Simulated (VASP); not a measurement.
VASP input:

### INCAR
```
SYSTEM = Pt
PREC = Accurate
ENCUT = 400
EDIFF = 1E-6
NELM = 25
ALGO = VeryFast
LREAL = .FALSE.
LASPH = .TRUE.
ISMEAR = 1
SIGMA = 0.1
GGA = PE
LMAXMIX = 6
LWAVE = .FALSE.
LCHARG = .FALSE.
ISIF = 2
HFSCREEN = 0.2
AEXX = 0.25
LHFCALC = .TRUE.
PRECFOCK = Fast
ISYM = 3
```

### KPOINTS
```
Automatic mesh
0
Gamma
2 2 2
0 0 0
```

File POSCAR:
```
Pt
1
    0.0000000000     1.9600000000     1.9600000000
    1.9600000000     0.0000000000     1.9600000000
    1.9600000000     1.9600000000     0.0000000000
Pt
1
Direct
  0.0000000000   0.0000000000   0.0000000000
```

POTCAR, in this order: Pt (PBE.64 set). Program: vasp_std.

Question: Does this input run properly? What does VASP do?

Answer: There is a fault: a hybrid functional was run with ALGO = VeryFast. Convergence was not reached. Against the mended run on the same mesh, the energy per atom (σ→0) rises by 34.947 eV/atom; the pressure falls by 204.48 GPa.

File standard output:
```
 POSCAR found type information on POSCAR Pt
 POSCAR found :  1 types and       1 ions
 Reading from existing POTCAR
 Reading from existing POTCAR
 LDA part: xc-table for (Slater+PW92), standard interpolation
 POSCAR, INCAR and KPOINTS ok, starting setup
 WAVECAR not read
 entering main loop
       N       E                     dE             d eps       ncg     rms          rms(c)
RMM:   1    -0.223953430669E+04   -0.22395E+04   -0.26389E+03    27   0.653E+02
RMM:   2    -0.230229584531E+04   -0.62762E+02   -0.62566E+02    27   0.173E+02
RMM:   3    -0.231572059780E+04   -0.13425E+02   -0.13119E+02    27   0.659E+01
RMM:   4    -0.231932699421E+04   -0.36064E+01   -0.17668E+01    27   0.324E+01
RMM:   5    -0.231898504195E+04    0.34195E+00   -0.18994E+00    27   0.110E+01
RMM:   6    -0.231809190828E+04    0.89313E+00   -0.10781E+00    27   0.707E+00
RMM:   7    -0.231807594542E+04    0.15963E-01   -0.67071E-01    27   0.421E+00
RMM:   8    -0.231808138769E+04   -0.54423E-02   -0.58533E-01    27   0.324E+00
RMM:   9    -0.231807599755E+04    0.53901E-02   -0.56440E-01    70   0.277E+00
RMM:  10    -0.231808571134E+04   -0.97138E-02   -0.51472E-01    72   0.219E+00
RMM:  11    -0.231808821939E+04   -0.25080E-02   -0.50278E-01    70   0.200E+00
RMM:  12    -0.231808836926E+04   -0.14987E-03   -0.50371E-01    74   0.198E+00    0.411E+01
RMM:  13     0.308838690362E+02    0.23490E+04   -0.26379E+01   107   0.503E+01    0.169E+01
RMM:  14     0.313670706144E+02    0.48320E+00   -0.54499E+00   107   0.228E+01    0.488E+00
RMM:  15     0.319783505825E+02    0.61128E+00   -0.13464E-01    70   0.329E+00    0.282E+00
RMM:  16     0.320109628396E+02    0.32612E-01   -0.11712E-01    68   0.292E+00    0.167E+00
RMM:  17     0.320231644838E+02    0.12202E-01   -0.11564E-01    67   0.284E+00    0.982E-01
RMM:  18     0.320297742382E+02    0.66098E-02   -0.11578E-01    70   0.281E+00    0.575E-01
RMM:  19     0.320342526879E+02    0.44784E-02   -0.11561E-01    74   0.280E+00    0.341E-01
RMM:  20     0.320375709892E+02    0.33183E-02   -0.11573E-01    73   0.280E+00    0.200E-01
RMM:  21     0.320399080211E+02    0.23370E-02   -0.11575E-01    72   0.280E+00    0.120E-01
RMM:  22     0.320414754805E+02    0.15675E-02   -0.11577E-01    64   0.280E+00    0.721E-02
RMM:  23     0.320425234698E+02    0.10480E-02   -0.11578E-01    65   0.280E+00    0.438E-02
RMM:  24     0.320432071618E+02    0.68369E-03   -0.11579E-01    58   0.280E+00    0.268E-02
RMM:  25     0.320436582331E+02    0.45107E-03   -0.11580E-01    57   0.280E+00

 -----------------------------------------------------------------------------
|                                                                             |
|           W    W    AA    RRRRR   N    N  II  N    N   GGGG   !!!           |
|           W    W   A  A   R    R  NN   N  II  NN   N  G    G  !!!           |
|           W    W  A    A  R    R  N N  N  II  N N  N  G       !!!           |
|           W WW W  AAAAAA  RRRRR   N  N N  II  N  N N  G  GGG   !            |
|           WW  WW  A    A  R   R   N   NN  II  N   NN  G    G                |
|           W    W  A    A  R    R  N    N  II  N    N   GGGG   !!!           |
|                                                                             |
|     The electronic self-consistency was not achieved in the given           |
|     number of steps (NELM). The forces and other quantities evaluated       |
|     might not be reliable so examine the results carefully. If you find     |
|     spurious results, we suggest increasing NELM, if you were close to      |
|     convergence or switching to a different ALGO or adjusting the           |
|     density mixing parameters otherwise.                                    |
|                                                                             |
 -----------------------------------------------------------------------------

   1 F= 0.32043658E+02 E0= 0.32046373E+02  d E =-.814308E-02
```

File OUTCAR:
```
------------------------ aborting loop EDIFF was not reached (unconverged)  ----------------------------
  FORCE on cell =-STRESS in cart. coord.  units (eV):
  Direction    XX          YY          ZZ          XY          YZ          ZX
  --------------------------------------------------------------------------------------
  Total      -13.2963699    -13.2963699    -13.2963699     -0.0000000     -0.0000000     -0.0000000
  in kB    -1414.6384626  -1414.6384626  -1414.6384626     -0.0000000     -0.0000000     -0.0000000
  external PRESSURE =   -1414.6384626 kB  Pullay stress =       0.0000000 kB
  volume of cell :       15.06
      direct lattice vectors                 reciprocal lattice vectors
     0.000000000  1.960000000  1.960000000    -0.255102041  0.255102041  0.255102041
     1.960000000  0.000000000  1.960000000     0.255102041 -0.255102041  0.255102041
     1.960000000  1.960000000  0.000000000     0.255102041  0.255102041 -0.255102041
 POSITION                                       TOTAL-FORCE (eV/Angst)
 -----------------------------------------------------------------------------------
      0.00000      0.00000      0.00000         0.000000     -0.000000     -0.000000
 -----------------------------------------------------------------------------------
    total drift:                               -0.002148     -0.002304     -0.003552
  FREE ENERGIE OF THE ION-ELECTRON SYSTEM (eV)
  ---------------------------------------------------
  free  energy   TOTEN  =        32.0436582331 eV

  energy  without entropy=       32.0518013097  energy(sigma->0) =       32.04637259

  exchange ACFDT corr.  =        -0.17876203  see jH, gK, PRB 81, 115126
```
(Selected blocks of OUTCAR.)

To mend it, set ALGO = Normal and raise NELM to 100 (the mended run takes 40 steps).

The mended run (HSE06 screened hybrid, plane waves, VASP's PBE PAW potentials (set 64)) converges, and its OSZICAR ends with
```
   1 F= -.29034951E+01 E0= -.29003838E+01  d E =-.933397E-02
```

The compound is Pt in the fcc structure. The cell was not relaxed at this level. The 2×2×2 mesh is far too coarse for a metal, so even the mended run's energy and pressure are not converged values for Pt. That run also ended in a state of broken symmetry: d levels that should be degenerate in a cubic crystal are split (at X, 11.65 and 12.13 eV). Reaching EDIFF does not show that the state is the right one.
